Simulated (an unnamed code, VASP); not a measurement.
# SnO2 (SnO2 (110), 5 units): VASP beside the unnamed code, part 3 of 3

Aim: how closely do two programs agree when they are given the same cell, functional and k mesh? Of the first pair: The structure shown is the start of the unnamed-code relaxation below; VASP solves that cell, so the two are compared at the walk's first step.

VASP 6.6.1 and the unnamed code.

So far. Step 4 (Side by side): The forces differ by 17 meV/Å r.m.s., which is 2.8 % of the r.m.s. force of 0.606 eV/Å (both taken over all components). Where the cell holds vacuum, a pressure given here is an average over it and none of the material. Step 5 (unnamed code: relaxation, PBE): This is the run of step 2 again, met here at its other cell.

**6. VASP: single point, PBE, relaxed atoms in a fixed cell, pair 2**

Level of this step: PBE; plane waves and PAW (O, Sn_d) (VASP).

The same cell, functional, mesh and smearing now go to VASP, with its own data sets.

INCAR

```
SYSTEM = SnO2
PREC = Accurate
ENCUT = 520
EDIFF = 1E-06
NELM = 120
ISMEAR = -1
SIGMA = 0.03
LREAL = .FALSE.
ALGO = Normal
GGA = PE
NBANDS = 152
LORBIT = 11
LWAVE = .FALSE.
LCHARG = .FALSE.
ISIF = 2
LDIPOL = .TRUE.
IDIPOL = 3
DIPOL = 0.5 0.5 0.5
LVHAR = .TRUE.
LASPH = .TRUE.
GGA_COMPAT = .FALSE.
EFERMI = MIDGAP
NELMDL = -8
KPAR = 4
```

POSCAR

```
SnO2
1.0
    3.1860000000      0.0000000000      0.0000000000
    0.0000000000      6.6991296400      0.0000000000
    0.0000000000      0.0000000000     33.9841233329
O Sn
20 10
Direct
    0.0000000000      0.5000000000      0.2566552392
    0.5000000000      0.8141599214      0.2926143126
    0.5000000000      0.1858400785      0.2926143126
    0.0000000000      0.5000000000      0.3358082277
    0.0000000000      0.0000000000      0.3608519797
    0.5000000000      0.3039326251      0.3988102928
    0.5000000000      0.6960673749      0.3988102928
    0.0000000000      0.0000000000      0.4388926716
    0.0000000000      0.5000000000      0.4601164672
    0.5000000000      0.8067707372      0.5000000014
    0.5000000000      0.1932292628      0.5000000014
    0.0000000000      0.5000000000      0.5398835356
    0.0000000000      0.0000000000      0.5611073312
    0.5000000000      0.3039326251      0.6011897101
    0.5000000000      0.6960673749      0.6011897101
    0.0000000000      0.0000000000      0.6391480231
    0.0000000000      0.5000000000      0.6641917752
    0.5000000000      0.8141599214      0.7073856902
    0.5000000000      0.1858400785      0.7073856902
    0.0000000000      0.5000000000      0.7433447636
    0.0000000000      0.0000000000      0.3016143924
    0.5000000000      0.5000000000      0.2920072426
    0.0000000000      0.5000000000      0.3968865325
    0.5000000000      0.0000000000      0.4008414202
    0.0000000000      0.0000000000      0.5000000014
    0.5000000000      0.5000000000      0.5000000014
    0.0000000000      0.5000000000      0.6031134703
    0.5000000000      0.0000000000      0.5991585826
    0.0000000000      0.0000000000      0.6983856104
    0.5000000000      0.5000000000      0.7079927603
```

KPOINTS

```
Automatic mesh
0
Gamma
10 6 1
0 0 0
```

The projector-augmented-wave data sets are O and Sn_d (PBE family, release 64).

Started as:

```bash
$ mpirun -np 4 vasp_std
```

Output:

```text
[banner, memory and clock lines left out]
running    4 mpi-ranks, on    1 nodes
[...]
[... a notice as in an earlier step ...]

 LDA part: xc-table for (Slater+PW92), standard interpolation
 POSCAR, INCAR and KPOINTS ok, starting setup
[...]
entering main loop
       N       E                     dE             d eps       ncg     rms          rms(c)
DAV:   1     0.472347472972E+04    0.47235E+04   -0.11364E+05  7576   0.213E+03
DAV:   2     0.811319809686E+03   -0.39122E+04   -0.37941E+04  8360   0.655E+02
DAV:   3    -0.118939023694E+03   -0.93026E+03   -0.90922E+03  8072   0.299E+02
DAV:   4    -0.212372129209E+03   -0.93433E+02   -0.92182E+02  8624   0.102E+02
[...]
DAV:  27    -0.183426074410E+03   -0.32562E-05   -0.18020E-07  4976   0.926E-04    0.181E-04
DAV:  28    -0.183426075872E+03   -0.14619E-05   -0.65342E-08  4944   0.824E-04    0.106E-04
DAV:  29    -0.183426076813E+03   -0.94169E-06   -0.52440E-08  4824   0.507E-04
   1 F= -.18342608E+03 E0= -.18342608E+03  d E =-.567290E-06
```

From OUTCAR (step 6):

```text
  Total       14.7439826     25.2709933      1.1491736      0.0000000      0.0000000      0.0000000
  in kB       32.5675558     55.8203647      2.5383763      0.0000000      0.0000000      0.0000000
  external PRESSURE =      30.3087656 kB  Pullay stress =       0.0000000 kB

 POSITION                                       TOTAL-FORCE (eV/Angst)
 -----------------------------------------------------------------------------------
      0.00000      3.34956      8.72220         0.000000      0.000000     -0.071942
      1.59300      5.45416      9.94424        -0.000000     -0.032579     -0.010816
      1.59300      1.24497      9.94424         0.000000      0.032579     -0.010816
      0.00000      3.34956     11.41215         0.000000      0.000000     -0.016478
      0.00000      0.00000     12.26324         0.000000      0.000000      0.012060
      1.59300      2.03608     13.55322         0.000000     -0.006494      0.000863
      1.59300      4.66305     13.55322         0.000000      0.006494      0.000863
      0.00000      0.00000     14.91538         0.000000      0.000000      0.027475
      0.00000      3.34956     15.63665         0.000000      0.000000     -0.030603
      1.59300      5.40466     16.99206        -0.000000     -0.024422      0.000000
      1.59300      1.29447     16.99206         0.000000      0.024422      0.000000
      0.00000      3.34956     18.34747         0.000000      0.000000      0.030603
      0.00000      0.00000     19.06874         0.000000      0.000000     -0.027475
      1.59300      2.03608     20.43091         0.000000     -0.006494     -0.000863
[...]
-----------------------------------------------------------------------------------
    total drift:                                0.000000      0.000001     -0.002351

  FREE ENERGIE OF THE ION-ELECTRON SYSTEM (eV)
  ---------------------------------------------------
  free  energy   TOTEN  =      -183.4260768134 eV

  energy  without entropy=     -183.4260762461  energy(sigma->0) =     -183.42607653

[... 2 parts as in an earlier step ...]

[... 1 further part left out ...]
[key lines of the parts left out:]
E-fermi :  -0.0243
```

**7. Differences**

The two programs side by side:

```csv
quantity,unnamed code,VASP,difference
gap on the k mesh (eV),0.756,0.732,+0.023
```

The largest component of a force difference here is 72 meV/Å. A gap on the mesh is an upper bound, since the band edges may lie between its points. Where the cell holds vacuum, a pressure given here is an average over it and none of the material.

**8. Summary of results**

```json
{
 "r.m.s. force difference (single point, PBE, start cell, pair 1)": "2.8 % of the r.m.s. force",
 "r.m.s. force difference (single point, PBE, relaxed atoms in a fixed cell, pair 2)": "17 meV/Å"
}
```

What this shows: The r.m.s. force difference is 17 meV/Å (single point, PBE, relaxed atoms in a fixed cell, pair 2), beyond the 12 meV/Å picked in this series as the mark of a large difference. What causes the difference of the single point, PBE, relaxed atoms in a fixed cell, pair 2 pair stays open here. Such differences can come from data sets, numerical settings and the points named under the comparisons, not from the functional's error against experiment.

[Lines on the potential files, build, host, timing and source positions are cut from VASP's logs without a mark.]

[Logs are printed without paths, hosts, clocks, repeated set-up lines and the standing remarks that a program may print on its own settings, such as how far it seeks lower states.]

[Hosts, paths, dates, database ids (printed as entryN), source tags and the programs' standing remarks are cut or masked in the printed files.]

[VASP runs that did not converge can be left out without a line of their own.]
